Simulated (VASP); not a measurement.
Output of a VASP run:

### OSZICAR
```
       N       E                     dE             d eps       ncg     rms          rms(c)
DAV:   1     0.347102140827E+02    0.34710E+02   -0.59246E+03   400   0.121E+03
DAV:   2    -0.148059523152E+02   -0.49516E+02   -0.48203E+02   540   0.207E+02
DAV:   3    -0.208154283766E+02   -0.60095E+01   -0.59831E+01   696   0.608E+01
DAV:   4    -0.211065382909E+02   -0.29111E+00   -0.29068E+00   636   0.144E+01
DAV:   5    -0.211113802598E+02   -0.48420E-02   -0.48417E-02   602   0.170E+00    0.424E+00
DAV:   6    -0.188399073500E+02    0.22715E+01   -0.83599E-01   578   0.711E+00    0.392E+00
DAV:   7    -0.188647069212E+02   -0.24800E-01   -0.31099E-01   444   0.594E+00    0.173E+00
DAV:   8    -0.199137881235E+02   -0.10491E+01   -0.49630E-01   508   0.540E+00    0.115E+00
DAV:   9    -0.189725609909E+02    0.94123E+00   -0.30144E-01   418   0.509E+00    0.407E-01
DAV:  10    -0.189907518898E+02   -0.18191E-01   -0.15724E-01   462   0.452E+00    0.160E-01
DAV:  11    -0.189949494455E+02   -0.41976E-02   -0.34738E-03   598   0.698E-01    0.180E-01
DAV:  12    -0.189995386896E+02   -0.45892E-02   -0.25965E-03   408   0.551E-01    0.177E-01
DAV:  13    -0.190213590040E+02   -0.21820E-01   -0.34971E-03   410   0.819E-01    0.300E-01
DAV:  14    -0.190217605138E+02   -0.40151E-03   -0.83820E-03   404   0.126E+00    0.390E-01
DAV:  15    -0.190238830328E+02   -0.21225E-02   -0.13001E-02   400   0.137E+00    0.182E+00
DAV:  16    -0.190235593144E+02    0.32372E-03   -0.19691E-03   546   0.430E-01    0.204E+00
DAV:  17    -0.190193032899E+02    0.42560E-02   -0.96391E-04   404   0.467E-01    0.206E+00
DAV:  18    -0.190258360262E+02   -0.65327E-02   -0.49009E-03   400   0.102E+00    0.190E+00
DAV:  19    -0.190383976036E+02   -0.12562E-01   -0.18769E-02   400   0.171E+00    0.568E-01
DAV:  20    -0.190373536870E+02    0.10439E-02   -0.26643E-03   432   0.645E-01    0.151E-01
DAV:  21    -0.190386116760E+02   -0.12580E-02   -0.59742E-04   400   0.418E-01    0.214E-01
DAV:  22    -0.190386084269E+02    0.32491E-05   -0.20123E-04   408   0.227E-01    0.204E-01
DAV:  23    -0.190387273135E+02   -0.11889E-03   -0.11437E-04   404   0.165E-01    0.142E-01
DAV:  24    -0.190387786754E+02   -0.51362E-04   -0.73330E-05   412   0.101E-01    0.521E-02
DAV:  25    -0.190387934685E+02   -0.14793E-04   -0.22516E-05   566   0.536E-02    0.108E-02
DAV:  26    -0.190387950907E+02   -0.16222E-05   -0.37236E-06   410   0.316E-02    0.380E-03
DAV:  27    -0.190387927561E+02    0.23346E-05   -0.10944E-06   410   0.183E-02    0.135E-03
DAV:  28    -0.190387912234E+02    0.15327E-05   -0.42872E-07   408   0.103E-02    0.146E-03
DAV:  29    -0.190387916781E+02   -0.45470E-06   -0.55926E-08   450   0.399E-03    0.989E-04
DAV:  30    -0.190387916995E+02   -0.21437E-07   -0.12488E-08   234   0.198E-03
   1 F= -.19038792E+02 E0= -.19038792E+02  d E =-.815365E-16
```

### OUTCAR
```
------------------------ aborting loop because EDIFF is reached ----------------------------------------
  FORCE on cell =-STRESS in cart. coord.  units (eV):
  Direction    XX          YY          ZZ          XY          YZ          ZX
  --------------------------------------------------------------------------------------
  Total        0.0336119      0.0336119      0.0336119      0.0000000      0.0000000     -0.0000000
  in kB        1.1800697      1.1800697      1.1800697      0.0000000      0.0000000     -0.0000000
  external PRESSURE =       1.1800697 kB  Pullay stress =       0.0000000 kB
  volume of cell :       45.63
      direct lattice vectors                 reciprocal lattice vectors
     0.000000000  2.836320970  2.836320970    -0.176284703  0.176284703  0.176284703
     2.836320970  0.000000000  2.836320970     0.176284703 -0.176284703  0.176284703
     2.836320970  2.836320970  0.000000000     0.176284703  0.176284703 -0.176284703
 POSITION                                       TOTAL-FORCE (eV/Angst)
 -----------------------------------------------------------------------------------
      1.41816      1.41816      1.41816         0.000000      0.000000      0.000000
      4.25448      4.25448      4.25448        -0.000000     -0.000000     -0.000000
      0.00000      0.00000      0.00000        -0.000000     -0.000000     -0.000000
 -----------------------------------------------------------------------------------
    total drift:                                0.000000     -0.000000      0.000000
  FREE ENERGIE OF THE ION-ELECTRON SYSTEM (eV)
  ---------------------------------------------------
  free  energy   TOTEN  =       -19.0387916995 eV

  energy  without entropy=      -19.0387916995  energy(sigma->0) =      -19.03879170
```
(Selected blocks of OUTCAR.)

**POSCAR**
```
Li2S
1
    0.0000000000     2.8363209699     2.8363209699
    2.8363209699     0.0000000000     2.8363209699
    2.8363209699     2.8363209699     0.0000000000
Li S
2 1
Direct
  0.2500000000   0.2500000000   0.2500000000
  0.7500000000   0.7500000000   0.7500000000
  0.0000000000   0.0000000000   0.0000000000
```

**Question.** Write an INCAR and KPOINTS that could have produced this output.

**Answer.** This is not unique; one that fits is the input of the run itself, SCAN meta-GGA, plane waves, VASP's PBE PAW potentials (set 64).

**KPOINTS**
```
Automatic mesh
0
Gamma
7 7 7
0 0 0
```

### INCAR
```
ALGO = Normal
EDIFF = 1E-7
ENCUT = 520
ISIF = 2
ISMEAR = 0
LASPH = T
LCHARG = F
LMIXTAU = T
LREAL = F
LWAVE = F
METAGGA = SCAN
NELM = 100
PREC = Accurate
SIGMA = 0.05
SYSTEM = Li2S
```

POTCAR, in this order: Li_sv S (PBE.64 set). Program: vasp_std.

The compound is Li2S in the antifluorite structure. It was relaxed first.
